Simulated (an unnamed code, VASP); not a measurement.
## OsAu (Au-Os-Os-Au stack, (100) layers) in two plane-wave programs

Wanted: the spread between two codes on one cell, functional and k mesh. The cell is taken from a series of runs on this material, whose earlier steps may have relaxed, scaled, displaced or heated it; both programs get it as it stands.

Program: the unnamed code. Level of theory: plane waves, with VASP 6.6.1 beside it; LDA. Results are calculated unless marked as measured.

**1. The structure**

The cell holds 4 atoms: 2 Au and 2 Os. Its edges and angles: a = 2.722 Å, b = 2.722 Å, c = 35.295 Å, α = 90.0°, β = 90.0°, γ = 90.0°. It derives from OsAu. Vacuum lies along c.

**2. VASP: zone-centre phonons, LDA**

Second derivatives magnify differences that forces hide, and they need a tight electronic threshold.

Lines of VASP's logs that name or quote its potential files are left out.

INCAR

```
SYSTEM = OsAu
PREC = Accurate
ENCUT = 600
EDIFF = 1E-08
NELM = 120
ISMEAR = 1
SIGMA = 0.2
LREAL = .FALSE.
ALGO = Normal
GGA = PW92
NBANDS = 25
LASPH = .TRUE.
LORBIT = 11
LWAVE = .FALSE.
LCHARG = .FALSE.
ISIF = 2
IBRION = 8
GGA_COMPAT = .FALSE.
NELMDL = -8
KPAR = 2
```

POSCAR

```
OsAu
1.0
    2.7224616900      0.0000000000      0.0000000000
    0.0000000000      2.7224616900      0.0000000000
    0.0000000000      0.0000000000     35.2952772987
Au Os
2 2
Direct
    0.0000000000      0.0000000000      0.1545965085
    0.5000000000      0.5000000000      0.3199043676
    0.5000000000      0.5000000000      0.2134924009
    0.0000000000      0.0000000000      0.2610084752
```

KPOINTS

```
Automatic mesh
0
Gamma
6 6 1
0 0 0
```

PAW data sets: Au and Os (LDA family, release 64).

The run is started by

```console
> mpirun -np 2 vasp_std
```

Numbers of over 12 decimals in the logs are rounded to 6 here.

Output:

```text
[banner, memory and clock lines left out]
running    2 mpi-ranks, on    1 nodes
 distrk:  each k-point on    1 cores,    2 groups
 distr:  one band on    1 cores,    1 groups

 POSCAR found type information on POSCAR AuOs
 POSCAR found :  2 types and       4 ions
|                                                                             |
|               ----> ADVICE to this user running VASP <----                  |
|                                                                             |
|     You enforced a specific xc type in the INCAR file but a different       |
|     [... a line on the potential file left out ...]
|     I HOPE YOU KNOW WHAT YOU ARE DOING!                                     |
|                                                                             |

 LDA part: xc-table for (Slater(with rela. corr.)+PW92), standard interpolation
 POSCAR, INCAR and KPOINTS ok, starting setup
 FFT: planning ... GRIDC
 FFT: planning ... GRID_SOFT
 FFT: planning ... GRID
 WAVECAR not read
 entering main loop
       N       E                     dE             d eps       ncg     rms          rms(c)
DAV:   1     0.293946298844E+03    0.29395E+03   -0.15887E+04   516   0.134E+03
DAV:   2    -0.117227110114E+02   -0.30567E+03   -0.28984E+03   685   0.306E+02
DAV:   3    -0.338411122704E+02   -0.22118E+02   -0.21202E+02   635   0.813E+01
DAV:   4    -0.344004498272E+02   -0.55934E+00   -0.55437E+00   619   0.141E+01
DAV:   5    -0.344134614816E+02   -0.13012E-01   -0.12993E-01   676   0.177E+00
DAV:   6    -0.344136915690E+02   -0.23009E-03   -0.23004E-03   684   0.216E-01
DAV:   7    -0.344137005056E+02   -0.89365E-05   -0.89362E-05   685   0.336E-02
DAV:   8    -0.344137009526E+02   -0.44709E-06   -0.44690E-06   676   0.499E-03    0.355E+01
DAV:   9    -0.326074715710E+02    0.18062E+01   -0.10181E+01   605   0.292E+01    0.213E+01
DAV:  10    -0.349570163289E+02   -0.23495E+01   -0.22353E+01   726   0.453E+01    0.936E+00
DAV:  11    -0.320770208757E+02    0.28800E+01   -0.21357E+01   701   0.445E+01    0.474E+00
DAV:  12    -0.318765216495E+02    0.20050E+00   -0.19021E+00   539   0.962E+00    0.237E+00
DAV:  13    -0.318207416087E+02    0.55780E-01   -0.18371E-01   629   0.372E+00    0.107E+00
DAV:  14    -0.318121984611E+02    0.85431E-02   -0.49642E-02   685   0.151E+00    0.365E-01
[...]
DAV:  25    -0.318108447213E+02   -0.49952E-06   -0.18215E-08   395   0.685E-04    0.372E-04
DAV:  26    -0.318108452677E+02   -0.54637E-06   -0.11424E-08   375   0.554E-04    0.252E-04
DAV:  27    -0.318108454786E+02   -0.21091E-06   -0.44567E-09   352   0.220E-04    0.124E-04
DAV:  28    -0.318108455968E+02   -0.11823E-06   -0.11572E-09   326   0.203E-04    0.211E-04
DAV:  29    -0.318108456397E+02   -0.42852E-07   -0.15399E-10   326   0.153E-04    0.219E-05
DAV:  30    -0.318108456593E+02   -0.19631E-07    0.13205E-10   317   0.480E-05    0.210E-05
DAV:  31    -0.318108456742E+02   -0.14875E-07    0.15073E-10   308   0.484E-05    0.275E-05
DAV:  32    -0.318108456771E+02   -0.28981E-08    0.23770E-10   262   0.171E-05
   1 F= -.31810846E+02 E0= -.31813450E+02  d E =0.781253E-02
 Linear response reoptimize wavefunctions to high precision
DAV:   1    -0.318108456779E+02   -0.86447E-09    0.24226E-10   276   0.113E-05
DAV:   2    -0.318108456780E+02   -0.76398E-10    0.22949E-10   259   0.558E-06
 Linear response DOF=           4
 Linear response progress:
  Degree of freedom:   1/  4
       N       E                     dE             d eps       ncg     rms          rms(c)
RMM:   1    -0.271437735915E+00   -0.27144E+00   -0.22947E-01  1349   0.313E+00
RMM:   2    -0.270217376202E+00    0.12204E-02   -0.33068E-03  1205   0.399E-01    0.103E-01
RMM:   3    -0.269630298722E+00    0.58708E-03   -0.36863E-04  1173   0.103E-01    0.541E-02
RMM:   4    -0.269326481638E+00    0.30382E-03   -0.47065E-04  1234   0.103E-01    0.163E-02
RMM:   5    -0.269327518455E+00   -0.10368E-05   -0.14415E-05  1277   0.231E-02    0.220E-02
RMM:   6    -0.269303541619E+00    0.23977E-04   -0.11666E-05  1233   0.172E-02    0.629E-03
RMM:   7    -0.269262862705E+00    0.40679E-04   -0.27617E-06  1233   0.856E-03    0.136E-03
RMM:   8    -0.269259332031E+00    0.35307E-05   -0.13769E-07  1320   0.179E-03    0.844E-04
RMM:   9    -0.269253255919E+00    0.60761E-05   -0.42227E-08  1279   0.964E-04    0.178E-04
RMM:  10    -0.269251461892E+00    0.17940E-05    0.13377E-08  1359   0.251E-04    0.931E-05
RMM:  11    -0.269251146717E+00    0.31517E-06    0.12865E-07  1332   0.866E-05    0.333E-05
RMM:  12    -0.269250991685E+00    0.15503E-06   -0.93432E-09  1353   0.335E-05    0.138E-05
RMM:  13    -0.269250946446E+00    0.45239E-07   -0.47506E-08  1365   0.109E-05    0.392E-06
RMM:  14    -0.269250957411E+00   -0.10965E-07   -0.13495E-08  1300   0.448E-06    0.240E-06
RMM:  15    -0.269250970202E+00   -0.12791E-07   -0.75867E-10  1230   0.412E-06    0.366E-07
RMM:  16    -0.269250972330E+00   -0.21279E-08   -0.20073E-09   721   0.218E-06    0.225E-07
 first order change of Fermi-energy  -0.26350E-02
 force on displaced ion       1 direction 1 :  -2.050   0.000  -0.001
 Linear response progress:
  Degree of freedom:   2/  4
       N       E                     dE             d eps       ncg     rms          rms(c)
RMM:   1    -0.356959745375E+00   -0.35696E+00   -0.24855E-01   851   0.325E+00
RMM:   2    -0.354138936567E+00    0.28208E-02   -0.46838E-03   756   0.461E-01    0.255E-01
RMM:   3    -0.354128360216E+00    0.10576E-04   -0.10287E-03   764   0.170E-01    0.275E-01
RMM:   4    -0.353927917302E+00    0.20044E-03   -0.32128E-04   807   0.887E-02    0.179E-01
RMM:   5    -0.354796743101E+00   -0.86883E-03   -0.11054E-03   925   0.154E-01    0.213E-01
RMM:   6    -0.354075948424E+00    0.72079E-03   -0.56802E-04   866   0.111E-01    0.396E-02
RMM:   7    -0.353998358568E+00    0.77590E-04   -0.46515E-05   795   0.360E-02    0.124E-02
RMM:   8    -0.353974123609E+00    0.24235E-04   -0.40884E-06   814   0.106E-02    0.631E-03
RMM:   9    -0.353954879578E+00    0.19244E-04   -0.90561E-07   800   0.492E-03    0.197E-03
RMM:  10    -0.353944230744E+00    0.10649E-04   -0.78196E-08   825   0.135E-03    0.354E-04
RMM:  11    -0.353942617157E+00    0.16136E-05   -0.34997E-08   798   0.423E-04    0.191E-04
RMM:  12    -0.353942747793E+00   -0.13064E-06   -0.31096E-08   841   0.178E-04    0.109E-04
RMM:  13    -0.353943269821E+00   -0.52203E-06   -0.12506E-07   842   0.106E-04    0.372E-05
RMM:  14    -0.353943848316E+00   -0.57850E-06   -0.14946E-07   858   0.787E-05    0.259E-05
RMM:  15    -0.353944648409E+00   -0.80009E-06   -0.11814E-07   879   0.878E-05    0.184E-05
RMM:  16    -0.353944727512E+00   -0.79102E-07   -0.20573E-07   850   0.310E-05    0.566E-06
RMM:  17    -0.353944750046E+00   -0.22535E-07   -0.52718E-08   866   0.223E-05    0.359E-06
RMM:  18    -0.353944753751E+00   -0.37047E-08   -0.50918E-08   819   0.151E-05    0.211E-06
 first order change of Fermi-energy   0.19596E+00
 force on displaced ion       1 direction 3 :  -0.000  -0.000  -7.307
 Linear response progress:
  Degree of freedom:   3/  4
       N       E                     dE             d eps       ncg     rms          rms(c)
RMM:   1    -0.208713123213E+00   -0.20871E+00   -0.13305E-01  1353   0.208E+00
RMM:   2    -0.202490191598E+00    0.62229E-02   -0.29832E-03  1159   0.482E-01    0.152E-01
RMM:   3    -0.201677450906E+00    0.81274E-03   -0.55984E-04  1201   0.120E-01    0.856E-02
RMM:   4    -0.201347030134E+00    0.33042E-03   -0.62338E-04  1208   0.133E-01    0.185E-02
RMM:   5    -0.201370180362E+00   -0.23150E-04    0.43762E-06  1300   0.217E-02    0.238E-02
RMM:   6    -0.201406120211E+00   -0.35940E-04   -0.21203E-05  1236   0.143E-02    0.371E-03
RMM:   7    -0.201406057942E+00    0.62270E-07   -0.22499E-06  1312   0.422E-03    0.175E-03
RMM:   8    -0.201402547210E+00    0.35107E-05    0.58208E-07  1319   0.152E-03    0.757E-04
RMM:   9    -0.201396155253E+00    0.63920E-05    0.36974E-07  1307   0.824E-04    0.362E-04
RMM:  10    -0.201395969937E+00    0.18532E-06   -0.38867E-07  1357   0.228E-04    0.776E-05
RMM:  11    -0.201395814508E+00    0.15543E-06   -0.35697E-08  1369   0.762E-05    0.624E-05
RMM:  12    -0.201395702308E+00    0.11220E-06   -0.66595E-08  1336   0.492E-05    0.770E-06
RMM:  13    -0.201395714818E+00   -0.12509E-07    0.35572E-08  1386   0.104E-05    0.329E-06
RMM:  14    -0.201395712893E+00    0.19242E-08   -0.98064E-09  1221   0.342E-06    0.185E-06
 first order change of Fermi-energy   0.21528E-02
 force on displaced ion       3 direction 1 : -14.403   0.000  -0.007
 Linear response progress:
  Degree of freedom:   4/  4
       N       E                     dE             d eps       ncg     rms          rms(c)
RMM:   1    -0.291812192795E+00   -0.29181E+00   -0.12831E-01   925   0.220E+00
RMM:   2    -0.281497103532E+00    0.10315E-01   -0.39142E-03   736   0.537E-01    0.406E-01
RMM:   3    -0.281462812558E+00    0.34291E-04   -0.11395E-03   756   0.182E-01    0.325E-01
RMM:   4    -0.284458429052E+00   -0.29956E-02   -0.35226E-03   888   0.263E-01    0.493E-01
RMM:   5    -0.282159094236E+00    0.22993E-02   -0.20906E-03   861   0.207E-01    0.240E-01
RMM:   6    -0.281399113213E+00    0.75998E-03   -0.71727E-04   785   0.142E-01    0.387E-02
RMM:   7    -0.281348305564E+00    0.50808E-04   -0.38467E-05   784   0.320E-02    0.230E-02
RMM:   8    -0.281332441197E+00    0.15864E-04   -0.52695E-06   788   0.110E-02    0.449E-03
RMM:   9    -0.281323846720E+00    0.85945E-05   -0.45591E-07   815   0.322E-03    0.209E-03
RMM:  10    -0.281325111800E+00   -0.12651E-05   -0.12366E-07   805   0.179E-03    0.907E-04
RMM:  11    -0.281323673788E+00    0.14380E-05   -0.31335E-08   817   0.636E-04    0.292E-04
RMM:  12    -0.281323429295E+00    0.24449E-06    0.19143E-08   820   0.215E-04    0.103E-04
RMM:  13    -0.281323567797E+00   -0.13850E-06   -0.73503E-09   839   0.137E-04    0.698E-05
RMM:  14    -0.281323692658E+00   -0.12486E-06   -0.16478E-08   867   0.195E-04    0.433E-05
RMM:  15    -0.281323714606E+00   -0.21948E-07   -0.28685E-08   858   0.107E-04    0.220E-05
RMM:  16    -0.281323668689E+00    0.45917E-07    0.15301E-08   860   0.405E-05    0.112E-05
RMM:  17    -0.281323651797E+00    0.16893E-07    0.97167E-09   871   0.501E-05    0.823E-06
RMM:  18    -0.281323652221E+00   -0.42397E-09   -0.25936E-08   841   0.207E-05    0.275E-06
 first order change of Fermi-energy  -0.12911E+01
 force on displaced ion       3 direction 3 :   0.000  -0.000 -22.434
 Linear response finished
```

Parts of OUTCAR (step 2):

```text
ion  position               nearest neighbor table
   1  0.000  0.000  0.155-   3 2.83   3 2.83   3 2.83   3 2.83
   2  0.500  0.500  0.320-   4 2.83   4 2.83   4 2.83   4 2.83
   3  0.500  0.500  0.213-   4 2.55   4 2.55   4 2.55   4 2.55   1 2.83   1 2.83   1 2.83   1 2.83

  LATTYP: Found a simple tetragonal cell.
 ALAT       =     2.7224616900
 C/A-ratio  =    12.9644716134

 Subroutine GETGRP returns: Found 16 space group operations
 (whereof  8 operations were pure point group operations)

The static configuration has the point symmetry C_4v.
 The point group associated with its full space group is D_4h.

 Found     10 irreducible k-points:

   k-points           NKPTS =     10   k-points in BZ     NKDIM =     10   number of bands    NBANDS=     25

   dimension x,y,z NGX =    24 NGY =   24 NGZ =  288
   dimension x,y,z NGXF=    48 NGYF=   48 NGZF=  576

   ENCUT  =  600.0 eV  44.10 Ry    6.64 a.u.   5.44  5.44 70.49*2*pi/ulx,y,z

   NELECT =      38.0000    total number of electrons

 k-points in reciprocal lattice and weights: Automatic mesh
   0.00000000  0.00000000  0.00000000       0.028
   0.16666667  0.00000000  0.00000000       0.111
   0.33333333  0.00000000  0.00000000       0.111
   0.50000000  0.00000000  0.00000000       0.056
   0.16666667  0.16666667  0.00000000       0.111
   0.33333333  0.16666667  0.00000000       0.222
   0.50000000  0.16666667  0.00000000       0.111
   0.33333333  0.33333333  0.00000000       0.111
   0.50000000  0.33333333  0.00000000       0.111
   0.50000000  0.50000000  0.00000000       0.028

 average (electrostatic) potential at core
       1 -75.5220       2 -75.5220       3 -54.6173       4 -54.6173

  Total        0.4456949      0.4456949     -0.0409810      0.0000000     -0.0000000      0.0000000
  in kB        2.7296572      2.7296572     -0.2509883      0.0000000     -0.0000000      0.0000000
  external PRESSURE =       1.7361087 kB  Pullay stress =       0.0000000 kB

  energy-cutoff  :      600.00
  volume of cell :      261.60
      direct lattice vectors                 reciprocal lattice vectors
     2.722461690  0.000000000  0.000000000     0.367314627  0.000000000  0.000000000
     0.000000000  2.722461690  0.000000000     0.000000000  0.367314627  0.000000000
     0.000000000  0.000000000 35.295277299     0.000000000  0.000000000  0.028332402

 POSITION                                       TOTAL-FORCE (eV/Angst)
 -----------------------------------------------------------------------------------
      0.00000      0.00000      5.45653         0.000000      0.000000     -0.143422
      1.36123      1.36123     11.29111         0.000000     -0.000000      0.143422
      1.36123      1.36123      7.53527         0.000000     -0.000000      0.511489
      0.00000      0.00000      9.21237         0.000000      0.000000     -0.511489
 -----------------------------------------------------------------------------------
    total drift:                                0.000000      0.000000      0.000028

 Eigenvectors and eigenvalues of the dynamical matrix
 ----------------------------------------------------

   1 f  =    7.058591 THz    44.350435 2PiTHz  235.449253 cm-1    29.191974 meV
             X         Y         Z           dx          dy          dz
      0.000000  0.000000  5.456527    -0.000000   -0.000000    0.130897
      1.361231  1.361231 11.291113     0.000000    0.000000   -0.130897
      1.361231  1.361231  7.535273     0.000000    0.000000   -0.694886
      0.000000  0.000000  9.212367    -0.000000   -0.000000    0.694886

   2 f  =    5.877412 THz    36.928867 2PiTHz  196.049355 cm-1    24.307011 meV
             X         Y         Z           dx          dy          dz
      0.000000  0.000000  5.456527    -0.014928    0.033417   -0.000000
      1.361231  1.361231 11.291113     0.014928   -0.033417    0.000000
      1.361231  1.361231  7.535273     0.288027   -0.644749   -0.000000
      0.000000  0.000000  9.212367    -0.288027    0.644749    0.000000

   3 f  =    5.877412 THz    36.928867 2PiTHz  196.049355 cm-1    24.307011 meV
             X         Y         Z           dx          dy          dz
      0.000000  0.000000  5.456527     0.033417    0.014928   -0.000000
      1.361231  1.361231 11.291113    -0.033417   -0.014928   -0.000000
      1.361231  1.361231  7.535273    -0.644749   -0.288027   -0.000000
      0.000000  0.000000  9.212367     0.644749    0.288027    0.000000

   4 f  =    4.268625 THz    26.820562 2PiTHz  142.386005 cm-1    17.653607 meV
             X         Y         Z           dx          dy          dz
      0.000000  0.000000  5.456527     0.000000    0.000000    0.495529
      1.361231  1.361231 11.291113     0.000000    0.000000    0.495529
      1.361231  1.361231  7.535273    -0.000000   -0.000000   -0.504432
      0.000000  0.000000  9.212367    -0.000000   -0.000000   -0.504432

   5 f  =    2.782681 THz    17.484098 2PiTHz   92.820237 cm-1    11.508237 meV
             X         Y         Z           dx          dy          dz
      0.000000  0.000000  5.456527     0.000000   -0.000000   -0.694886
      1.361231  1.361231 11.291113     0.000000   -0.000000    0.694886
      1.361231  1.361231  7.535273    -0.000000    0.000000   -0.130897
      0.000000  0.000000  9.212367    -0.000000    0.000000    0.130897

   6 f  =    2.243405 THz    14.095727 2PiTHz   74.831922 cm-1     9.277972 meV
             X         Y         Z           dx          dy          dz
      0.000000  0.000000  5.456527    -0.279917    0.409521   -0.000000
      1.361231  1.361231 11.291113    -0.279917    0.409521    0.000000
      1.361231  1.361231  7.535273     0.284363   -0.416025   -0.000000
      0.000000  0.000000  9.212367     0.284363   -0.416025    0.000000

   7 f  =    2.243405 THz    14.095727 2PiTHz   74.831922 cm-1     9.277972 meV
             X         Y         Z           dx          dy          dz
      0.000000  0.000000  5.456527     0.409521    0.279917   -0.000000
      1.361231  1.361231 11.291113     0.409521    0.279917    0.000000
      1.361231  1.361231  7.535273    -0.416025   -0.284363    0.000000
      0.000000  0.000000  9.212367    -0.416025   -0.284363    0.000000

   8 f  =    1.589042 THz     9.984244 2PiTHz   53.004728 cm-1     6.571746 meV
             X         Y         Z           dx          dy          dz
      0.000000  0.000000  5.456527     0.565770    0.422569   -0.000000
      1.361231  1.361231 11.291113    -0.565770   -0.422569    0.000000
      1.361231  1.361231  7.535273     0.029323    0.021901    0.000000
      0.000000  0.000000  9.212367    -0.029323   -0.021901    0.000000

   9 f  =    1.589042 THz     9.984244 2PiTHz   53.004728 cm-1     6.571746 meV
             X         Y         Z           dx          dy          dz
      0.000000  0.000000  5.456527     0.422569   -0.565770    0.000000
      1.361231  1.361231 11.291113    -0.422569    0.565770   -0.000000
      1.361231  1.361231  7.535273     0.021901   -0.029323    0.000000
      0.000000  0.000000  9.212367    -0.021901    0.029323    0.000000

  10 f/i=    0.000705 THz     0.004428 2PiTHz    0.023507 cm-1     0.002915 meV
             X         Y         Z           dx          dy          dz
      0.000000  0.000000  5.456527     0.000000    0.000000   -0.504432
      1.361231  1.361231 11.291113     0.000000    0.000000   -0.504432
      1.361231  1.361231  7.535273     0.000000    0.000000   -0.495529
      0.000000  0.000000  9.212367     0.000000    0.000000   -0.495529

  11 f/i=    0.001928 THz     0.012117 2PiTHz    0.064328 cm-1     0.007976 meV
             X         Y         Z           dx          dy          dz
      0.000000  0.000000  5.456527    -0.175477    0.472384   -0.000000
      1.361231  1.361231 11.291113    -0.175477    0.472384   -0.000000
      1.361231  1.361231  7.535273    -0.172734    0.464999   -0.000000
      0.000000  0.000000  9.212367    -0.172734    0.464999   -0.000000

  12 f/i=    0.001928 THz     0.012117 2PiTHz    0.064328 cm-1     0.007976 meV
             X         Y         Z           dx          dy          dz
      0.000000  0.000000  5.456527    -0.472384   -0.175477   -0.000000
      1.361231  1.361231 11.291113    -0.472384   -0.175477   -0.000000
      1.361231  1.361231  7.535273    -0.464999   -0.172734   -0.000000
      0.000000  0.000000  9.212367    -0.464999   -0.172734   -0.000000

 ELASTIC MODULI CONTR FROM IONIC RELAXATION (kBar)
 Direction    XX          YY          ZZ          XY          YZ          ZX
 --------------------------------------------------------------------------------
 XX        -298.8655   -298.8655   -467.1477      0.0000     -0.0000      0.0000
 YY        -298.8655   -298.8655   -467.1477      0.0000     -0.0000      0.0000
 ZZ        -467.1477   -467.1477   -736.1206      0.0000     -0.0000      0.0000
 XY           0.0000      0.0000      0.0000      0.0000      0.0000      0.0000
 YZ          -0.0000     -0.0000     -0.0000      0.0000   -216.0786      0.0000
 ZX           0.0000      0.0000      0.0000      0.0000      0.0000   -381.7789
 --------------------------------------------------------------------------------
```

(Continued in part 2 of 2.)

[Lines on the potential files, build, host, timing and source positions are cut from VASP's logs without a mark.]

[Logs are printed without paths, hosts, clocks, repeated set-up lines and the standing remarks that a program may print on its own settings, such as how far it seeks lower states.]

[Hosts, paths, dates, database ids (printed as entryN), source tags and the programs' standing remarks are cut or masked in the printed files.]

[VASP runs that did not converge can be left out without a line of their own.]
